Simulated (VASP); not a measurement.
Given:

```
MgSe
1.0
    4.21602     0.00000     0.00000
   -2.10801     3.65118     0.00000
    0.00000     0.00000     6.80322
Mg Se
2 2
Direct
  0.66667   0.33333   0.49810
  0.33333   0.66667   0.99810
  0.66667   0.33333   0.87690
  0.33333   0.66667   0.37690
```

Method: r2SCAN meta-GGA, VASP's PBE PAW potentials (set 64) (plane waves; VASP). Settings: 400 eV cut-off, 7×7×4 Γ-centred mesh, tetrahedra with Blöchl corrections, potentials Mg Se.

### Question
The job: MgSe (space group P6_3mc), 4 atoms, r2SCAN, static run, 400 eV, 7×7×4 Γ-centred mesh, then bands along the lines Γ–M–K–Γ–A–L–H–A, L–M and H–K with 6 k-points per line. Roughly how much core time does it take on a busy server core?

### Answer
About 5 core-minutes (one run on a shared machine, a rough figure). That includes the band lines. The self-consistent part had 24 irreducible k-points, 12 bands, up to 1912 plane waves and 29 electronic steps.

The structure comes from a computed database's MgSe entry (P6_3mc); how it stands against other phases isn't given here. It was relaxed first.
